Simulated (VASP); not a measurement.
# GePd (Pm-3m) in VASP: further runs

Aim: see how the results for GePd move with the level of theory and the settings. Levels: PBE, PBEsol, RPBE, revPBE, BLYP. Tasks: single point.

All numbers are computed with VASP 6.6.1; they aren't measurements. Logs are shortened: lines on timing, memory, paths and dates and some standing lists are left out, and cuts for length are marked.

### 1 The cell of the first run

The structure is cubic, space group Pm-3m (No. 221). Conventional cell: a = 3.172 Å, b = 3.172 Å, c = 3.172 Å, α = 90.00°, β = 90.00°, γ = 90.00°. Ge (site symmetry m-3m) has 8 Pd at 2.75 Å and 6 Ge at 3.17 Å within 3.6 Å. Pd (site symmetry m-3m) has 8 Ge at 2.75 Å and 6 Pd at 3.17 Å within 3.6 Å.

### 2 Single point, PBE

INCAR

```
ALGO = Normal ; EDIFF = 1E-6
ENCUT = 500 ; GGA = PE
GGA_COMPAT = False ; ISIF = 2
ISMEAR = -1 ; LASPH = True
LCHARG = True ; LELF = True
LREAL = False ; LVHAR = True
LWAVE = False ; NBANDS = 19
NELM = 120 ; PREC = Accurate
SIGMA = 0.05
```

KPOINTS

```
k-points
0
Gamma
  5 5 5
```

POSCAR

```
GePd
1.0
    3.1716700000      0.0000000000      0.0000000000
    0.0000000000      3.1716700000      0.0000000000
    0.0000000000      0.0000000000      3.1716700000
Ge Pd
1 1
Direct
    0.0000000000      0.0000000000      0.0000000000
    0.5000000000      0.5000000000      0.5000000000
```

Potentials or basis: VASP PAW PBE potentials, release 64 (Ge_d, Pd).

The run is started by

```sh
> cat potpaw_PBE.64/Ge_d/POTCAR potpaw_PBE.64/Pd/POTCAR > POTCAR
> mpirun -np 1 vasp_std > vasp.out
```

OUTCAR:

```text
EDIFF = 1E-6
   ENCUT = 500
   GGA = PE
   ISIF = 2
   ISMEAR = -1
   LASPH = True
   LREAL = False
   NELM = 120
   PREC = Accurate

 ion  position               nearest neighbor table
   1  0.000  0.000  0.000-   2 2.75   2 2.75   2 2.75   2 2.75   2 2.75   2 2.75   2 2.75   2 2.75

   2  0.500  0.500  0.500-   1 2.75   1 2.75   1 2.75   1 2.75   1 2.75   1 2.75   1 2.75   1 2.75

  LATTYP: Found a simple cubic cell.
 ALAT       =     3.1716700000

  Lattice vectors:

 A1 = (   3.1716700000,   0.0000000000,   0.0000000000)
 A2 = (   0.0000000000,   3.1716700000,   0.0000000000)
 A3 = (   0.0000000000,   0.0000000000,   3.1716700000)

Analysis of symmetry for initial positions (statically):
=====================================================================
 Subroutine PRICEL returns:
 Original cell was already a primitive cell.

 Routine SETGRP: Setting up the symmetry group for a
 simple cubic supercell.

 Subroutine GETGRP returns: Found 48 space group operations
 (whereof 48 operations were pure point group operations)
 out of a pool of 48 trial point group operations.

The static configuration has the point symmetry O_h .

Analysis of symmetry for dynamics (positions and initial velocities):
=====================================================================
 Subroutine PRICEL returns:
 Original cell was already a primitive cell.

 Routine SETGRP: Setting up the symmetry group for a
 simple cubic supercell.

 Subroutine GETGRP returns: Found 48 space group operations
 (whereof 48 operations were pure point group operations)
 out of a pool of 48 trial point group operations.

The dynamic configuration has the point symmetry O_h .

 Subroutine INISYM returns: Found 48 space group operations
 (whereof 48 operations are pure point group operations),
 and found     1 'primitive' translations

----------------------------------------------------------------------------------------

                                     Primitive cell

  volume of cell :      31.9054

  direct lattice vectors                    reciprocal lattice vectors
     3.171670000  0.000000000  0.000000000     0.315291313  0.000000000  0.000000000
     0.000000000  3.171670000  0.000000000     0.000000000  0.315291313  0.000000000
[... 63 lines left out ...]
   ICHARG =      2    charge: 1-file 2-atom 10-const
   ISPIN  =      1    spin polarized calculation?
   LNONCOLLINEAR =      F non collinear calculations
   LSORBIT =      F    spin-orbit coupling
   LASPH  =      T    aspherical Exc in radial PAW
   ENCUT  =  500.0 eV  36.75 Ry    6.06 a.u.   5.78  5.78  5.78*2*pi/ulx,y,z
   NELM   =    120;   NELMIN=  2; NELMDL= -5     # of ELM steps
   EDIFF  = 0.1E-05   stopping-criterion for ELM
   LREAL  =      F    real-space projection
   EDIFFG = 0.1E-04   stopping-criterion for IOM
   NSW    =      0    number of steps for IOM
   IBRION =     -1    ionic relax: 0-MD 1-quasi-New 2-CG
   NFREE  =      0    steps in history (QN), initial steepest desc. (CG)
   ISIF   =      2    stress and relaxation
   ISYM   =      2    0-nonsym 1-usesym 2-fastsym
   POTIM  = 0.5000    time-step for ionic-motion
   TEBEG  =    0.0;   TEEND  =   0.0 temperature during run
   PSTRESS=    0.0 pullay stress
   NELECT =      24.0000    total number of electrons
   NUPDOWN=      -1.0000    fix difference up-down
   EMIN   =  10.00;   EMAX   =-10.00  energy-range for DOS
   EFERMI =   0.00;   METHOD = LEGACY
   ISMEAR =    -1;   SIGMA  =   0.05  broadening in eV -4-tet -1-fermi 0-gaus
   EFERMI_NEDOS =   21; number of points for ismear=-14 and -15
   IALGO  =     38    algorithm
   IMIX   =      4    mixing-type and parameters
     AMIX     =   0.40;   BMIX     =  1.00
     AMIX_MAG =   1.60;   BMIX_MAG =  1.00
  volume/ion in A,a.u.               =      15.95       107.65
  Fermi-wavevector in a.u.,A,eV,Ry     =   1.488872  2.813559 30.160561  2.216739
  Thomas-Fermi vector in A             =   2.601852
   LORBIT       =      0    0 simple, 1 ext, 2 COOP (PROOUT), +10 PAW based schemes
   GGA     = PE    functional components
   LHFCALC =     F    Hartree Fock is set to
   AEXX    =    0.0000 exact exchange contribution
   IVDW    =     0    specifies the selected vdW correction
   LEPSILON=     F    determine dielectric tensor
   LRPA    =     F    only Hartree local field effects (RPA)
 non-spin polarized calculation
  energy-cutoff  :      500.00
  volume of cell :       31.91
 maximum number of plane-waves:       816
 NGX is ok and might be reduce to    24
   NGX = 11   NGY = 11   NGZ = 11

 number of electron      24.0000005 magnetization

 Free energy of the ion-electron system (eV)
  ---------------------------------------------------
  ext. energy  EPLUGINS =         0.00000000
  ---------------------------------------------------
  free energy    TOTEN  =       -10.27599520 eV

  energy without entropy =      -10.26907462  energy(sigma->0) =      -10.27253491

 E-fermi :   8.8556     XC(G=0): -12.4366

 val. band max:        8.8263814495   @ k =   0.2000   0.0000   0.0000
 cond. band min:       9.0726061820   @ k =   0.4000   0.4000   0.0000
 fundamental gap:      0.2462247325
 Fermi energy:         8.8555810103

 k-point     1 :       0.0000    0.0000    0.0000
  band No.  band energies     occupation
      1     -15.8118      2.00000
      2     -15.8118      2.00000
      3     -15.7607      2.00000
      4     -15.7607      2.00000
      5     -15.7607      2.00000
      6      -2.9985      2.00000
[... 197 lines left out ...]
      6       1.7619      2.00000
[... 11 lines left out ...]
     18      18.7533      0.00000
     19      30.5709      0.00000

------------------------ aborting loop because EDIFF is reached ----------------------------------------

  FORCE on cell =-STRESS in cart. coord.  units (eV):
  Direction    XX          YY          ZZ          XY          YZ          ZX
  --------------------------------------------------------------------------------------
  -------------------------------------------------------------------------------------
  Total       -0.2774652     -0.2774652     -0.2774652     -0.0000000      0.0000000      0.0000000
  in kB      -13.9333343    -13.9333343    -13.9333343     -0.0000000      0.0000000      0.0000000
  external PRESSURE =     -13.9333343 kB  Pullay stress =       0.0000000 kB

 VOLUME and BASIS-vectors are now :
 -----------------------------------------------------------------------------
  energy-cutoff  :      500.00
  volume of cell :       31.91
      direct lattice vectors                 reciprocal lattice vectors
     3.171670000  0.000000000  0.000000000     0.315291313  0.000000000  0.000000000
     0.000000000  3.171670000  0.000000000     0.000000000  0.315291313  0.000000000
     0.000000000  0.000000000  3.171670000     0.000000000  0.000000000  0.315291313

 POSITION                                       TOTAL-FORCE (eV/Angst)
 -----------------------------------------------------------------------------------
      0.00000      0.00000      0.00000         0.000000      0.000000      0.000000
      1.58584      1.58584      1.58584         0.000000      0.000000      0.000000
 -----------------------------------------------------------------------------------
    total drift:                                0.000000      0.000000     -0.000000

  FREE ENERGIE OF THE ION-ELECTRON SYSTEM (eV)
  ---------------------------------------------------
  free  energy   TOTEN  =       -10.2759951980 eV

  energy  without entropy=      -10.2690746216  energy(sigma->0) =      -10.27253491
```

OSZICAR:

```text
N       E                     dE             d eps       ncg     rms          rms(c)
DAV:   1     0.155676962061E+03    0.15568E+03   -0.11871E+04   460   0.300E+03
DAV:   2     0.530906965398E+01   -0.15037E+03   -0.14262E+03   380   0.547E+02
DAV:   3    -0.101940387762E+02   -0.15503E+02   -0.15303E+02   433   0.107E+02
DAV:   4    -0.104991211645E+02   -0.30508E+00   -0.30496E+00   413   0.147E+01
DAV:   5    -0.105053282113E+02   -0.62070E-02   -0.62069E-02   448   0.240E+00    0.658E+00
DAV:   6    -0.103347232024E+02    0.17061E+00   -0.13878E+00   407   0.809E+00    0.364E+00
DAV:   7    -0.102879346401E+02    0.46789E-01   -0.18236E-01   472   0.410E+00    0.222E+00
DAV:   8    -0.102764508718E+02    0.11484E-01   -0.26729E-02   492   0.145E+00    0.216E-01
DAV:   9    -0.102760542734E+02    0.39660E-03   -0.11267E-03   493   0.510E-01    0.129E-01
DAV:  10    -0.102759929341E+02    0.61339E-04   -0.33396E-04   511   0.313E-01    0.279E-02
DAV:  11    -0.102759943715E+02   -0.14375E-05   -0.16898E-05   401   0.362E-02    0.571E-03
DAV:  12    -0.102759951980E+02   -0.82652E-06   -0.12246E-06   345   0.106E-02
   1 F= -.10275995E+02 E0= -.10272535E+02  d E =-.692058E-02
```

stdout:

```text
POSCAR found type information on POSCAR GePd
 POSCAR found :  2 types and       2 ions
 scaLAPACK will be used
 LDA part: xc-table for (Slater+PW92), standard interpolation
 POSCAR, INCAR and KPOINTS ok, starting setup
 FFT: planning ... GRIDC
 FFT: planning ... GRID_SOFT
 FFT: planning ... GRID
 WAVECAR not read
 entering main loop
```

Run time: 7.3 s. Hardware: 1 thread of Intel Xeon Platinum 8259CL at 2.50GHz (Skylake/Cascade Lake), shared host; peak memory 0.13 GiB.

What came out:

```
Free energy            : -10.2760 eV
Pressure               : -1.4 GPa
Band gap on the k mesh : zero (band 12 reaches 11.33 eV, above the bottom of band 13 at 8.63 eV)
```

Levels at points of the mesh, in eV from the Fermi level:
```csv
k point,band 10,band 11,band 12,band 13,band 14,band 15
"(0.00, 0.00, 0.00)",-2.15,-2.15,2.47,2.47,2.47,6.52
```

Caveat: the k points lie up to 0.40 Å⁻¹ apart.

[end of part 1 of 2]
